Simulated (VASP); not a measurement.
# Pt in VASP: settings compared, part 2 of 3

VASP 6.6.1.

## 3. Work function, LDA

File INCAR:

```
SYSTEM = Pt
ALGO = Normal ; EDIFF = 1E-6
ENCUT = 520 ; ISIF = 2
ISMEAR = 0 ; LASPH = .True.
LCHARG = .True. ; LELF = .True.
LREAL = .False. ; LVACPOTAV = .True.
LVHAR = .True. ; LWAVE = .False.
NELM = 100 ; PREC = Accurate
SIGMA = 0.1
```

File KPOINTS:

```
k-points
0
Gamma
  12 12 1
  0 0 0
```

File POSCAR:

```
Pt
1.0
    2.7746870094      0.0000000000      0.0000000000
    1.3873435047      2.4029494377      0.0000000000
    0.0000000000      0.0000000000     27.5931347378
Pt
7
Direct
    0.0000000000      0.0000000000      0.2536862907
    0.3333333333      0.3333333333      0.3357908605
    0.6666666667      0.6666666667      0.4178954302
    0.0000000000      0.0000000000      0.5000000000
    0.3333333333      0.3333333333      0.5821045698
    0.6666666667      0.6666666667      0.6642091395
    0.0000000000      0.0000000000      0.7463137093
```

Potentials or basis: VASP PAW LDA potentials, release 64 (Pt).

Launch:

```
> cat potpaw_LDA.64/Pt/POTCAR > POTCAR
> mpirun -np 1 vasp_std > vasp.out
```

OUTCAR:

```text
SYSTEM = Pt
   EDIFF = 1E-6
   ENCUT = 520
   ISIF = 2
   ISMEAR = 0
   LASPH = .True.
   LREAL = .False.
   NELM = 100
   PREC = Accurate

 ion  position               nearest neighbor table
   1  0.000  0.000  0.254-   2 2.77   2 2.77   2 2.77
   2  0.333  0.333  0.336-   3 2.77   3 2.77   3 2.77   1 2.77   1 2.77   1 2.77
   3  0.667  0.667  0.418-   2 2.77   2 2.77   2 2.77   4 2.77   4 2.77   4 2.77
   4  0.000  0.000  0.500-   3 2.77   5 2.77   3 2.77   5 2.77   5 2.77   3 2.77
   5  0.333  0.333  0.582-   6 2.77   6 2.77   6 2.77   4 2.77   4 2.77   4 2.77
   6  0.667  0.667  0.664-   5 2.77   5 2.77   5 2.77   7 2.77   7 2.77   7 2.77
   7  0.000  0.000  0.746-   6 2.77   6 2.77   6 2.77

  LATTYP: Found a hexagonal cell.
 ALAT       =     2.7746870094
 C/A-ratio  =     9.9445936224

  Lattice vectors:

 A1 = (  -1.3873435047,  -2.4029494377,   0.0000000000)
 A2 = (   2.7746870094,   0.0000000000,   0.0000000000)
 A3 = (   0.0000000000,   0.0000000000,  27.5931347378)

Analysis of symmetry for initial positions (statically):
=====================================================================
 Subroutine PRICEL returns:
 Original cell was already a primitive cell.

 Routine SETGRP: Setting up the symmetry group for a
 hexagonal supercell.

 Subroutine GETGRP returns: Found 12 space group operations
 (whereof 12 operations were pure point group operations)
 out of a pool of 24 trial point group operations.

The static configuration has the point symmetry D_3d.

Analysis of symmetry for dynamics (positions and initial velocities):
=====================================================================
 Subroutine PRICEL returns:
 Original cell was already a primitive cell.

 Routine SETGRP: Setting up the symmetry group for a
 hexagonal supercell.

 Subroutine GETGRP returns: Found 12 space group operations
 (whereof 12 operations were pure point group operations)
 out of a pool of 24 trial point group operations.

The dynamic configuration has the point symmetry D_3d.

 Subroutine INISYM returns: Found 12 space group operations
 (whereof 12 operations are pure point group operations),
 and found     1 'primitive' translations

----------------------------------------------------------------------------------------

                                     Primitive cell

  volume of cell :     183.9754

  direct lattice vectors                    reciprocal lattice vectors
     2.774687009  0.000000000  0.000000000     0.360401010 -0.208077620  0.000000000
     1.387343505  2.402949438  0.000000000     0.000000000  0.416155240  0.000000000
     0.000000000  0.000000000 27.593134738     0.000000000  0.000000000  0.036240899

  length of vectors
     2.774687009  2.774687009 27.593134738     0.416155240  0.416155240  0.036240899

  position of ions in fractional coordinates (direct lattice)
     0.000000000  0.000000000  0.253686291
     0.333333333  0.333333333  0.335790860
     0.666666667  0.666666667  0.417895430
     0.000000000  0.000000000  0.500000000
     0.333333333  0.333333333  0.582104570
     0.666666667  0.666666667  0.664209140
     0.000000000  0.000000000  0.746313709

  ion indices of the primitive-cell ions
   primitive index   ion index
                 1           1
                 2           2
                 3           3
[... 37 lines left out ...]
  0.333333  0.000000  0.000000      6.000000
  0.416667  0.000000  0.000000      6.000000
[... 11 lines left out ...]
 -0.416667  0.250000  0.000000     12.000000
 -0.333333  0.333333  0.000000      2.000000
   k-points           NKPTS =     19   k-points in BZ     NKDIM =     19   number of bands    NBANDS=     42
   number of dos      NEDOS =    301   number of ions     NIONS =      7
   total plane-waves  NPLWV = 120960
   dimension x,y,z NGX =    24 NGY =   24 NGZ =  210
   dimension x,y,z NGXF=    48 NGYF=   48 NGZF=  420
   ions per type =               7
   NGX,Y,Z   is equivalent  to a cutoff of  14.38, 14.38, 12.65 a.u.
   NGXF,Y,Z  is equivalent  to a cutoff of  28.76, 28.76, 25.30 a.u.
 SYSTEM =  Pt
   PREC   = accura    normal or accurate (medium, high low for compatibility)
   ISTART =      0    job   : 0-new  1-cont  2-samecut
   ICHARG =      2    charge: 1-file 2-atom 10-const
   ISPIN  =      1    spin polarized calculation?
   LNONCOLLINEAR =      F non collinear calculations
   LSORBIT =      F    spin-orbit coupling
   LASPH  =      T    aspherical Exc in radial PAW
   ENCUT  =  520.0 eV  38.22 Ry    6.18 a.u.   5.16  5.16 51.30*2*pi/ulx,y,z
   NELM   =    100;   NELMIN=  2; NELMDL= -5     # of ELM steps
   EDIFF  = 0.1E-05   stopping-criterion for ELM
   LREAL  =      F    real-space projection
   EDIFFG = 0.1E-04   stopping-criterion for IOM
   NSW    =      0    number of steps for IOM
   IBRION =     -1    ionic relax: 0-MD 1-quasi-New 2-CG
   NFREE  =      0    steps in history (QN), initial steepest desc. (CG)
   ISIF   =      2    stress and relaxation
   ISYM   =      2    0-nonsym 1-usesym 2-fastsym
   POTIM  = 0.5000    time-step for ionic-motion
   TEBEG  =    0.0;   TEEND  =   0.0 temperature during run
   PSTRESS=    0.0 pullay stress
   NELECT =      70.0000    total number of electrons
   NUPDOWN=      -1.0000    fix difference up-down
   EMIN   =  10.00;   EMAX   =-10.00  energy-range for DOS
   EFERMI =   0.00;   METHOD = LEGACY
   ISMEAR =     0;   SIGMA  =   0.10  broadening in eV -4-tet -1-fermi 0-gaus
   EFERMI_NEDOS =   21; number of points for ismear=-14 and -15
   IALGO  =     38    algorithm
   IMIX   =      4    mixing-type and parameters
     AMIX     =   0.40;   BMIX     =  1.00
     AMIX_MAG =   1.60;   BMIX_MAG =  1.00
  volume/ion in A,a.u.               =      26.28       177.36
  Fermi-wavevector in a.u.,A,eV,Ry     =   1.186281  2.241746 19.146974  1.407263
  Thomas-Fermi vector in A             =   2.322457
   LORBIT       =      0    0 simple, 1 ext, 2 COOP (PROOUT), +10 PAW based schemes
   GGA     = CA    functional components
   LHFCALC =     F    Hartree Fock is set to
   AEXX    =    0.0000 exact exchange contribution
   IVDW    =     0    specifies the selected vdW correction
   LEPSILON=     F    determine dielectric tensor
   LRPA    =     F    only Hartree local field effects (RPA)
 non-spin polarized calculation
 Gauss-broadening in eV      SIGMA  =   0.10
  energy-cutoff  :      520.00
  volume of cell :      183.98
 maximum number of plane-waves:      4987
 NGX is ok and might be reduce to    24
   NGX = 11   NGY = 11   NGZ =103

 number of electron      70.0000002 magnetization

 Free energy of the ion-electron system (eV)
  ---------------------------------------------------
  ext. energy  EPLUGINS =         0.00000000
  ---------------------------------------------------
  free energy    TOTEN  =       -50.84671079 eV

  energy without entropy =      -50.77755518  energy(sigma->0) =      -50.81213298

 E-fermi :   3.7901     XC(G=0):  -8.5613

 val. band max:        3.7692913215   @ k =  -0.4167   0.2500   0.0000
 cond. band min:       3.8056767182   @ k =   0.1667   0.0000   0.0000
 fundamental gap:      0.0363853967
 Fermi energy:         3.7900592865

 k-point     1 :       0.0000    0.0000    0.0000
  band No.  band energies     occupation
      1      -6.2509      2.00000
      2      -5.6728      2.00000
      3      -4.8789      2.00000
      4      -4.0982      2.00000
      5      -3.6405      2.00000
      6      -3.3350      2.00000
[... 844 lines left out ...]
     41       8.9648      0.00000
     42       9.4279      0.00000

------------------------ aborting loop because EDIFF is reached ----------------------------------------

  FORCE on cell =-STRESS in cart. coord.  units (eV):
  Direction    XX          YY          ZZ          XY          YZ          ZX
  --------------------------------------------------------------------------------------
  -------------------------------------------------------------------------------------
  Total       -8.6178970     -8.6178970     -3.7886203      0.0000000      0.0000000     -0.0000000
  in kB      -75.0502613    -75.0502613    -32.9937736      0.0000000      0.0000000     -0.0000000
  external PRESSURE =     -61.0314321 kB  Pullay stress =       0.0000000 kB

 VOLUME and BASIS-vectors are now :
 -----------------------------------------------------------------------------
  energy-cutoff  :      520.00
  volume of cell :      183.98
      direct lattice vectors                 reciprocal lattice vectors
     2.774687009  0.000000000  0.000000000     0.360401010 -0.208077620  0.000000000
     1.387343505  2.402949438  0.000000000     0.000000000  0.416155240  0.000000000
     0.000000000  0.000000000 27.593134738     0.000000000  0.000000000  0.036240899

 POSITION                                       TOTAL-FORCE (eV/Angst)
 -----------------------------------------------------------------------------------
      0.00000      0.00000      7.00000         0.000000      0.000000      0.137882
      1.38734      0.80098      9.26552         0.000000      0.000000      0.196801
      2.77469      1.60197     11.53104        -0.000000      0.000000     -0.021724
      0.00000      0.00000     13.79657         0.000000     -0.000000      0.000000
      1.38734      0.80098     16.06209         0.000000      0.000000      0.021724
      2.77469      1.60197     18.32761        -0.000000     -0.000000     -0.196801
      0.00000      0.00000     20.59313        -0.000000     -0.000000     -0.137882
 -----------------------------------------------------------------------------------
    total drift:                               -0.000000      0.000000      0.000000

  FREE ENERGIE OF THE ION-ELECTRON SYSTEM (eV)
  ---------------------------------------------------
  free  energy   TOTEN  =       -50.8467107907 eV

  energy  without entropy=      -50.7775551751  energy(sigma->0) =      -50.81213298
```

Run time: 3.8 min. Hardware: 1 thread of Intel Xeon Platinum 8488C (Sapphire Rapids), shared host; peak memory 0.31 GiB.

Results:

| Property | Result |
| --- | --- |
| Free energy | -50.8467 eV |
| Largest force | 0.197 eV/Å |
| Band gap on the k mesh | none (metal or under the smearing width) |

Forces on the atoms (eV/Å):
```
Pt   0.000  0.000  0.138
Pt   0.000  0.000  0.197
Pt   0.000  0.000 -0.022
Pt   0.000  0.000  0.000
Pt   0.000  0.000  0.022
Pt   0.000  0.000 -0.197
Pt   0.000  0.000 -0.138
```

Levels at points of the mesh, in eV from the Fermi level:
```tsv
k point	band 33	band 34	band 35	band 36	band 37	band 38
(0.00, 0.00, 0.00)	-1.45	-1.10	-1.10	-0.61	-0.61	-0.16
(0.50, 0.00, 0.00)	0.38	0.42	0.58	0.59	1.62	2.21
```

[end of part 2 of 3]
